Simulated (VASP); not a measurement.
# LaP (Fm-3m) in VASP: single point with r2SCAN

Aim: the single point of LaP with r2SCAN.

Everything below comes from runs of VASP 6.6.1. Logs are shortened: lines on timing, memory, paths and dates and some standing lists are left out, and cuts for length are marked.

## 1. The cell of the first run

The structure is cubic, space group Fm-3m (No. 225). Conventional cell: a = 5.788 Å, b = 5.788 Å, c = 5.788 Å, α = 90.00°, β = 90.00°, γ = 90.00°. La (site symmetry m-3m) has 6 P at 2.89 Å within 3.8 Å. Within 3.8 Å of P (site symmetry m-3m) lie 6 La at 2.89 Å.

## 2. Single point, r2SCAN

The input, POSCAR:

```
LaP
1.0
    0.0000000000      2.8940010000      2.8940010000
    2.8940010000      0.0000000000      2.8940010000
    2.8940010000      2.8940010000      0.0000000000
La P
1 1
Direct
    0.0000000000      0.0000000000      0.0000000000
    0.5000000000      0.5000000000      0.5000000000
```

The input, INCAR.step1:

```
SYSTEM = LaP
PREC = Accurate
ENCUT = 550
ISMEAR = -1
SIGMA = 0.1
LREAL = .False.
LASPH = .True.
NELM = 200
NBANDS = 15
GGA = PE
ALGO = Normal
EDIFF = 1E-5
LWAVE = .True.
LCHARG = .False.
GGA_COMPAT = .False.
LMAXMIX = 6
```

The input, INCAR.step2:

```
SYSTEM = LaP
PREC = Accurate
ENCUT = 550
EDIFF = 1E-6
ISMEAR = -1
SIGMA = 0.1
LREAL = .False.
LASPH = .True.
NELM = 200
ALGO = Normal
ISIF = 2
LWAVE = .False.
LCHARG = .True.
METAGGA = R2SCAN
LMIXTAU = .True.
LELF = .True.
LVHAR = .True.
NBANDS = 15
ISTART = 1
GGA_COMPAT = .False.
LMAXMIX = 6
```

The input, KPOINTS:

```
Automatic mesh
0
Gamma
  10 10 10
  0 0 0
```

Potentials or basis: VASP PAW PBE potentials, release 64 (La, P).

Command:

```sh
$ cat potpaw_PBE.64/La/POTCAR potpaw_PBE.64/P/POTCAR > POTCAR
$ cp INCAR.step1 INCAR
$ mpirun -np 1 vasp_std > vasp.out
$ cp INCAR.step2 INCAR
$ mpirun -np 1 vasp_std > vasp.out
```

OUTCAR:

```text
SYSTEM = LaP
   PREC = Accurate
   ENCUT = 550
   EDIFF = 1E-6
   ISMEAR = -1
   LREAL = .False.
   LASPH = .True.
   NELM = 200
   ISIF = 2
   METAGGA = R2SCAN
   ISTART = 1

 ion  position               nearest neighbor table
   1  0.000  0.000  0.000-   2 2.89   2 2.89   2 2.89   2 2.89   2 2.89   2 2.89
   2  0.500  0.500  0.500-   1 2.89   1 2.89   1 2.89   1 2.89   1 2.89   1 2.89

  LATTYP: Found a face centered cubic cell.
 ALAT       =     5.7880020000

  Lattice vectors:

 A1 = (   0.0000000000,   2.8940010000,   2.8940010000)
 A2 = (   2.8940010000,   0.0000000000,   2.8940010000)
 A3 = (   2.8940010000,   2.8940010000,   0.0000000000)

Analysis of symmetry for initial positions (statically):
=====================================================================
 Subroutine PRICEL returns:
 Original cell was already a primitive cell.

 Routine SETGRP: Setting up the symmetry group for a
 face centered cubic supercell.

 Subroutine GETGRP returns: Found 48 space group operations
 (whereof 48 operations were pure point group operations)
 out of a pool of 48 trial point group operations.

The static configuration has the point symmetry O_h .

Analysis of symmetry for dynamics (positions and initial velocities):
=====================================================================
 Subroutine PRICEL returns:
 Original cell was already a primitive cell.

 Routine SETGRP: Setting up the symmetry group for a
 face centered cubic supercell.

 Subroutine GETGRP returns: Found 48 space group operations
 (whereof 48 operations were pure point group operations)
 out of a pool of 48 trial point group operations.

The dynamic configuration has the point symmetry O_h .

 Subroutine INISYM returns: Found 48 space group operations
 (whereof 48 operations are pure point group operations),
 and found     1 'primitive' translations

----------------------------------------------------------------------------------------

                                     Primitive cell

  volume of cell :      48.4759

  direct lattice vectors                    reciprocal lattice vectors
     0.000000000  2.894001000  2.894001000    -0.172771191  0.172771191  0.172771191
     2.894001000  0.000000000  2.894001000     0.172771191 -0.172771191  0.172771191
     2.894001000  2.894001000  0.000000000     0.172771191  0.172771191 -0.172771191

  length of vectors
     4.092735464  4.092735464  4.092735464     0.299248481  0.299248481  0.299248481

  position of ions in fractional coordinates (direct lattice)
     0.000000000  0.000000000  0.000000000
     0.500000000  0.500000000  0.500000000

  ion indices of the primitive-cell ions
   primitive index   ion index
                 1           1
                 2           2

----------------------------------------------------------------------------------------

 KPOINTS: Automatic mesh

Automatic generation of k-mesh.
 Grid dimensions read from file:
 generate k-points for:   10   10   10

 Generating k-lattice:

  Cartesian coordinates                     Fractional coordinates (reciprocal lattice)
    -0.017277119  0.017277119  0.017277119     0.100000000  0.000000000  0.000000000
     0.017277119 -0.017277119  0.017277119     0.000000000  0.100000000  0.000000000
     0.017277119  0.017277119 -0.017277119     0.000000000  0.000000000  0.100000000

  Length of vectors
     0.029924848  0.029924848  0.029924848

  Shift w.r.t. Gamma in fractional coordinates (k-lattice)
     0.000000000  0.000000000  0.000000000

 Subroutine IBZKPT returns following result:
 ===========================================

 Found     47 irreducible k-points:

 Following reciprocal coordinates:
            Coordinates               Weight
  0.000000  0.000000  0.000000      1.000000
  0.100000  0.000000  0.000000      8.000000
  0.200000  0.000000  0.000000      8.000000
  0.300000  0.000000  0.000000      8.000000
  0.400000  0.000000  0.000000      8.000000
  0.500000  0.000000  0.000000      4.000000
[... 16 lines left out ...]
  0.300000  0.300000  0.000000      6.000000
  0.400000  0.300000  0.000000     24.000000
 [... further k-points ...]
   k-points           NKPTS =     47   k-points in BZ     NKDIM =     47   number of bands    NBANDS=     15
   number of dos      NEDOS =    301   number of ions     NIONS =      2
   total plane-waves  NPLWV =  32768
   dimension x,y,z NGX =    32 NGY =   32 NGZ =   32
   dimension x,y,z NGXF=    64 NGYF=   64 NGZF=   64
   ions per type =               1   1
   NGX,Y,Z   is equivalent  to a cutoff of  13.00, 13.00, 13.00 a.u.
   NGXF,Y,Z  is equivalent  to a cutoff of  26.00, 26.00, 26.00 a.u.
 SYSTEM =  LaP
   PREC   = accura    normal or accurate (medium, high low for compatibility)
   ISTART =      1    job   : 0-new  1-cont  2-samecut
   ICHARG =      0    charge: 1-file 2-atom 10-const
   ISPIN  =      1    spin polarized calculation?
   LNONCOLLINEAR =      F non collinear calculations
   LSORBIT =      F    spin-orbit coupling
   LASPH  =      T    aspherical Exc in radial PAW
   ENCUT  =  550.0 eV  40.42 Ry    6.36 a.u.   7.83  7.83  7.83*2*pi/ulx,y,z
   NELM   =    200;   NELMIN=  2; NELMDL=  0     # of ELM steps
   EDIFF  = 0.1E-05   stopping-criterion for ELM
   LREAL  =      F    real-space projection
   EDIFFG = 0.1E-04   stopping-criterion for IOM
   NSW    =      0    number of steps for IOM
   IBRION =     -1    ionic relax: 0-MD 1-quasi-New 2-CG
   NFREE  =      0    steps in history (QN), initial steepest desc. (CG)
   ISIF   =      2    stress and relaxation
   ISYM   =      2    0-nonsym 1-usesym 2-fastsym
   POTIM  = 0.5000    time-step for ionic-motion
   TEBEG  =    0.0;   TEEND  =   0.0 temperature during run
   PSTRESS=    0.0 pullay stress
   NELECT =      16.0000    total number of electrons
   NUPDOWN=      -1.0000    fix difference up-down
   EMIN   =  10.00;   EMAX   =-10.00  energy-range for DOS
   EFERMI =   0.00;   METHOD = LEGACY
   ISMEAR =    -1;   SIGMA  =   0.10  broadening in eV -4-tet -1-fermi 0-gaus
   EFERMI_NEDOS =   21; number of points for ismear=-14 and -15
   IALGO  =     38    algorithm
   IMIX   =      4    mixing-type and parameters
     AMIX     =   0.40;   BMIX     =  1.00
     AMIX_MAG =   1.60;   BMIX_MAG =  1.00
  volume/ion in A,a.u.               =      24.24       163.57
  Fermi-wavevector in a.u.,A,eV,Ry     =   1.131374  2.137987 17.415551  1.280007
  Thomas-Fermi vector in A             =   2.268073
   LORBIT       =      0    0 simple, 1 ext, 2 COOP (PROOUT), +10 PAW based schemes
   METAGGA = R2SCAN    functional components
   LHFCALC =     F    Hartree Fock is set to
   AEXX    =    0.0000 exact exchange contribution
   IVDW    =     0    specifies the selected vdW correction
   LEPSILON=     F    determine dielectric tensor
   LRPA    =     F    only Hartree local field effects (RPA)
 non-spin polarized calculation
  energy-cutoff  :      550.00
  volume of cell :       48.48
 maximum number of plane-waves:      1432
   NGX = 15   NGY = 15   NGZ = 15

 number of electron      15.9999999 magnetization

 Free energy of the ion-electron system (eV)
  ---------------------------------------------------
  ext. energy  EPLUGINS =         0.00000000
  ---------------------------------------------------
  free energy    TOTEN  =       -42.09517563 eV

  energy without entropy =      -42.08769055  energy(sigma->0) =      -42.09143309

 E-fermi :   7.7044     XC(G=0): -10.7565

 val. band max:        7.6921393385   @ k =   0.0000   0.0000   0.0000
 cond. band min:       7.9484700904   @ k =   0.3000   0.3000   0.0000
 fundamental gap:      0.2563307519
 Fermi energy:         7.7043675352

 k-point     1 :       0.0000    0.0000    0.0000
  band No.  band energies     occupation
      1     -24.7990      2.00000
      2      -7.8683      2.00000
      3      -7.8683      2.00000
      4      -7.8683      2.00000
      5      -2.2318      2.00000
      6       7.6921      1.06107
      7       7.6921      1.06107
      8       7.6921      1.06106
      9       9.6091      0.00000
     10       9.6091      0.00000
     11       9.6091      0.00000
     12      10.5719      0.00000
     13      10.5719      0.00000
     14      11.1172      0.00000
     15      11.9630      0.00000

 k-point     2 :       0.1000    0.0000    0.0000
  band No.  band energies     occupation
      1     -24.7901      2.00000
      2      -8.0001      2.00000
      3      -7.8752      2.00000
      4      -7.8752      2.00000
      5      -2.0328      2.00000
      6       7.2026      1.98684
      7       7.3188      1.95857
      8       7.3188      1.95857
      9       9.6612      0.00000
     10       9.7870      0.00000
     11       9.7870      0.00000
     12      10.9265      0.00000
     13      10.9265      0.00000
     14      11.2959      0.00000
     15      11.9660      0.00000

 k-point     3 :       0.2000    0.0000    0.0000
  band No.  band energies     occupation
      1     -24.7668      2.00000
      2      -8.3146      2.00000
      3      -7.8929      2.00000
      4      -7.8929      2.00000
      5      -1.5280      2.00000
      6       6.2158      2.00000
      7       6.6415      1.99995
      8       6.6415      1.99995
      9       9.8013      0.00000
     10      10.2327      0.00000
     11      10.2327      0.00000
     12      11.4182      0.00000
     13      11.4182      0.00000
     14      11.5897      0.00000
     15      11.9697      0.00000
[... 343 lines left out ...]
 k-point    23 :       0.3000    0.3000    0.0000
  band No.  band energies     occupation
      1     -24.7186      2.00000
      2      -8.4954      2.00000
      3      -8.0741      2.00000
      4      -8.0741      2.00000
      5      -1.4772      2.00000
      6       5.4784      2.00000
      7       7.3904      1.91696
      8       7.3904      1.91696
      9       7.9485      0.16019
     10      11.1792      0.00000
     11      11.4700      0.00000
     12      11.4700      0.00000
     13      11.5467      0.00000
     14      11.7567      0.00000
     15      11.9901      0.00000

 k-point    24 :       0.4000    0.3000    0.0000
  band No.  band energies     occupation
      1     -24.7003      2.00000
      2      -8.5945      2.00000
      3      -8.1365      2.00000
      4      -8.1046      2.00000
      5      -1.5038      2.00000
      6       5.7951      2.00000
      7       6.9638      1.99879
      8       7.1987      1.98734
      9       8.2162      0.01191
     10      11.4111      0.00000
     11      11.5315      0.00000
     12      11.5848      0.00000
     13      11.6139      0.00000
     14      11.8117      0.00000
     15      11.9578      0.00000

 [... further k-points ...]
[... 5 lines left out ...]
  --------------------------------------------------------------------------------------
  -------------------------------------------------------------------------------------
  Total        4.2272114      4.2272114      4.2272114      0.0000000      0.0000000      0.0000000
  in kB      139.7135482    139.7135482    139.7135482      0.0000000      0.0000000      0.0000000
  external PRESSURE =     139.7135482 kB  Pullay stress =       0.0000000 kB

 VOLUME and BASIS-vectors are now :
 -----------------------------------------------------------------------------
  energy-cutoff  :      550.00
  volume of cell :       48.48
      direct lattice vectors                 reciprocal lattice vectors
     0.000000000  2.894001000  2.894001000    -0.172771191  0.172771191  0.172771191
     2.894001000  0.000000000  2.894001000     0.172771191 -0.172771191  0.172771191
     2.894001000  2.894001000  0.000000000     0.172771191  0.172771191 -0.172771191

 POSITION                                       TOTAL-FORCE (eV/Angst)
 -----------------------------------------------------------------------------------
      0.00000      0.00000      0.00000         0.000000      0.000000      0.000000
      2.89400      2.89400      2.89400         0.000000      0.000000      0.000000
 -----------------------------------------------------------------------------------
    total drift:                                0.000000     -0.000000      0.000000

  FREE ENERGIE OF THE ION-ELECTRON SYSTEM (eV)
  ---------------------------------------------------
  free  energy   TOTEN  =       -42.0951756280 eV

  energy  without entropy=      -42.0876905538  energy(sigma->0) =      -42.09143309
```

It took 2.1 min on 1 thread of Intel Xeon 8481C, shared host; peak memory 0.22 GiB.

What came out:

```yaml
Free_energy: -42.0952 eV
Pressure: 14.0 GPa
Band_gap_on_the_k_mesh: zero (bands 8 and 9 overlap by 0.14 eV)
```

Levels at points of the mesh, in eV from the Fermi level:
| k point | band 6 | band 7 | band 8 | band 9 | band 10 | band 11 |
| --- | --- | --- | --- | --- | --- | --- |
| (0.00, 0.00, 0.00) | -0.01 | -0.01 | -0.01 | 1.90 | 1.90 | 1.90 |
| (0.50, 0.00, 0.00) | -3.50 | -2.16 | -2.16 | 3.14 | 3.61 | 3.61 |
| (0.50, 0.50, 0.00) | -0.76 | -0.29 | -0.11 | -0.11 | 3.86 | 3.90 |

Caveat: the cell stands under pressure; semilocal functionals underestimate gaps, and a narrow one can read as zero; the PAW data sets were made with another functional, which shifts forces and pressure a little; spin-orbit coupling is left out, which moves the levels of the heavy elements.

The gap in the log of VASP goes by the Fermi energy; the results here count the filled bands.